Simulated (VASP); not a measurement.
# InH₃: screened Coulomb integrals of an active space by constrained RPA

InH₃, molecule in box, 4 atoms in the cell.

| Functional | Screened Coulomb integral, mean over all pairs of target states (eV) | Bare Coulomb integral, mean over all pairs (eV) | Time (s) |
|---|---|---|---|
| LDA | 6.62 | 8.22 | 232 |
| PBE | 6.63 | 8.21 | 233 |
| r2SCAN | 6.82 | 8.26 | 844 |
| PBE0 | 6.94 | 8.15 | 288 |
| HSE06 | 6.79 | 8.16 | 331 |

Limits: states of equal energy are mixed arbitrarily, so only means over all pairs are fixed, not single integrals; the molecule sits in a small periodic box, and no larger one was tried.

## Input of the first row

INCAR.step1:
```
SYSTEM = InH3
ENCUT = 420 ; PREC = Accurate
ISMEAR = -1 ; SIGMA = 0.02
LASPH = .TRUE. ; EDIFF = 1E-7
GGA = CA ; ALGO = Normal
NELM = 150 ; LWAVE = .TRUE.
LCHARG = .FALSE.
```

INCAR.step2, as INCAR.step1 but for:
```
- ALGO = Normal
- NELM = 150
+ ALGO = Exact
+ NELM = 1
+ NBANDS = 128
+ LOPTICS = .TRUE.
```

INCAR.step3:
```
SYSTEM = InH3
ENCUT = 420 ; PREC = Accurate
ISMEAR = -1 ; SIGMA = 0.02
LASPH = .TRUE. ; GGA = CA
ALGO = CRPA ; NBANDS = 128
ENCUTGW = 90 ; PRECFOCK = Fast
LOCALIZED_BASIS = BLOCH ; LWAVE = .FALSE.
LCHARG = .FALSE. ; NCRPA_BANDS = 7 8 9
NTARGET_STATES = 7 8 9
```

KPOINTS:
```
k-points
0
Gamma
  1 1 1
```

POSCAR:
```
InH3
1.0
    6.8200000000      0.0000000000      0.0000000000
    0.0000000000      7.9700000000      0.0000000000
    0.0000000000      0.0000000000      7.0000000000
In H
1 3
Direct
    0.5294428100      0.4942158000      0.5452142900
    0.5883284400      0.6863237100      0.6428285700
    0.3667595300      0.4826474300      0.3571714300
    0.6332404700      0.3136762900      0.6356571400
```

Commands (each step's output is kept before the next begins):
```
cat potpaw_LDA.64/In_d_GW/POTCAR potpaw_LDA.64/H_GW/POTCAR > POTCAR
cp INCAR.step1 INCAR
mpirun -np 4 vasp_std > vasp.out
cp INCAR.step2 INCAR
mpirun -np 4 vasp_std > vasp.out
cp INCAR.step3 INCAR
mpirun -np 4 vasp_std > vasp.out
```

Changes of the last row against the first:
```
(all steps)
- GGA = CA
+ GGA = PE
+ LHFCALC = True
+ HFSCREEN = 0.2
- cat potpaw_LDA.64/In_d_GW/POTCAR potpaw_LDA.64/H_GW/POTCAR > POTCAR
+ cat potpaw_PBE.64/In_d_GW/POTCAR potpaw_PBE.64/H_GW/POTCAR > POTCAR
```

VASP 6.6.1 took 232 s on 4 cores (Intel Xeon Platinum 8124M @ 3.00GHz (Skylake/Cascade Lake)), a shared host.
